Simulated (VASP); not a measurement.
Calculation: LDA (Ceperley-Alder, Perdew-Zunger), VASP's LDA PAW potentials (set 64) (plane waves; VASP).

The input files of a VASP run:

### KPOINTS
```
Automatic mesh
0
Gamma
6 6 6
0 0 0
```

### POSCAR
```
Mg2Sn
1
    0.0000000000     3.3800000000     3.3800000000
    3.3800000000     0.0000000000     3.3800000000
    3.3800000000     3.3800000000     0.0000000000
Mg Sn
2 1
Direct
  0.2500000000   0.2500000000   0.2500000000
  0.7500000000   0.7500000000   0.7500000000
  0.0000000000   0.0000000000   0.0000000000
```

INCAR:
```
PREC  =  Accurate
SIGMA  =  0.05   ! width (eV)
NELM  =  100   ! most electronic steps
LCHARG  =  F
ENCUT  =  520
EDIFF  =  1E-6   ! SCF stop (eV)
LASPH  =  T   ! aspherical one-centre terms
EDIFFG  =  -0.01   ! ionic stop
IBRION  =  2   ! conjugate gradients
ALGO  =  Normal
ISMEAR  =  0
LREAL  =  F
LMAXMIX  =  4
SYSTEM  =  Mg2Sn
LWAVE  =  F
ISIF  =  3   ! ions, shape and volume
NSW  =  60   ! most ionic steps
```

POTCAR, in this order: Mg Sn_d (LDA.64 set). Program: vasp_std.

The resulting files:

File OSZICAR:
```
       N       E                     dE             d eps       ncg     rms          rms(c)
DAV:   1     0.882259113648E+02    0.88226E+02   -0.86323E+03   416   0.144E+03
DAV:   2    -0.192181278390E+01   -0.90148E+02   -0.88340E+02   426   0.305E+02
DAV:   3    -0.910207521093E+01   -0.71803E+01   -0.71048E+01   554   0.844E+01
DAV:   4    -0.926971355317E+01   -0.16764E+00   -0.16760E+00   446   0.146E+01
DAV:   5    -0.927665750060E+01   -0.69439E-02   -0.69438E-02   597   0.283E+00    0.339E+00
DAV:   6    -0.896783159879E+01    0.30883E+00   -0.34137E-01   496   0.255E+00    0.182E+00
DAV:   7    -0.888699070054E+01    0.80841E-01   -0.24078E-01   476   0.317E+00    0.458E-01
DAV:   8    -0.888571447602E+01    0.12762E-02   -0.17279E-02   496   0.169E+00    0.174E-01
DAV:   9    -0.888555258274E+01    0.16189E-03   -0.17763E-03   516   0.533E-01    0.414E-02
DAV:  10    -0.888549347545E+01    0.59107E-04   -0.17352E-04   492   0.820E-02    0.159E-02
DAV:  11    -0.888549337062E+01    0.10484E-06   -0.36201E-05   516   0.548E-02    0.697E-03
DAV:  12    -0.888549301636E+01    0.35426E-06   -0.11667E-06   326   0.137E-02
   1 F= -.88854930E+01 E0= -.88854832E+01  d E =-.888549E+01
       N       E                     dE             d eps       ncg     rms          rms(c)
DAV:   1    -0.932404771911E+01   -0.43855E+00   -0.80656E+00   516   0.456E+01    0.337E+00
DAV:   2    -0.897940267736E+01    0.34465E+00   -0.70249E-01   501   0.145E+01    0.142E+00
DAV:   3    -0.891675855938E+01    0.62644E-01   -0.14969E-01   516   0.632E+00    0.302E-01
DAV:   4    -0.891192591381E+01    0.48326E-02   -0.64722E-03   521   0.708E-01    0.770E-02
DAV:   5    -0.891148196355E+01    0.44395E-03   -0.21834E-04   501   0.112E-01    0.315E-02
DAV:   6    -0.891130971187E+01    0.17225E-03   -0.11744E-04   549   0.148E-01    0.111E-02
DAV:   7    -0.891130873066E+01    0.98120E-06   -0.22439E-06   464   0.159E-02
   2 F= -.89113087E+01 E0= -.89111929E+01  d E =-.258157E-01
```

**OUTCAR**
```
------------------------ aborting loop because EDIFF is reached ----------------------------------------
  FORCE on cell =-STRESS in cart. coord.  units (eV):
  Direction    XX          YY          ZZ          XY          YZ          ZX
  --------------------------------------------------------------------------------------
  Total       -0.0196250     -0.0196250     -0.0196250      0.0000000     -0.0000000     -0.0000000
  in kB       -0.4275449     -0.4275449     -0.4275449      0.0000000     -0.0000000     -0.0000000
  external PRESSURE =      -0.4275449 kB  Pullay stress =       0.0000000 kB
  volume of cell :       73.54
      direct lattice vectors                 reciprocal lattice vectors
    -0.000000000  3.325338866  3.325338866    -0.150360616  0.150360616  0.150360616
     3.325338866  0.000000000  3.325338866     0.150360616 -0.150360616  0.150360616
     3.325338866  3.325338866  0.000000000     0.150360616  0.150360616 -0.150360616
  FREE ENERGIE OF THE ION-ELECTRON SYSTEM (eV)
  ---------------------------------------------------
  free  energy   TOTEN  =        -8.9113087307 eV

  energy  without entropy=       -8.9110771244  energy(sigma->0) =       -8.91119293

 reached required accuracy - stopping structural energy minimisation
```
(Selected blocks of OUTCAR.)

### CONTCAR
```
Mg2Sn
   1.00000000000000
    -0.0000000000000000    3.3253388660234360    3.3253388660234360
     3.3253388660234360    0.0000000000000000    3.3253388660234360
     3.3253388660234360    3.3253388660234360    0.0000000000000000
  Mg              Sn
     2     1
Direct
     0.2500000000000000    0.2500000000000000    0.2500000000000000
     0.7500000000000000    0.7500000000000000    0.7500000000000000
     1.0000000000000000    0.0000000000000000    0.0000000000000000
```

Energy and stress use the plane-wave basis of the starting cell.

The compound is Mg2Sn in the antifluorite structure. This run relaxes it. Symmetry was kept, so distortions that lower it aren't found.
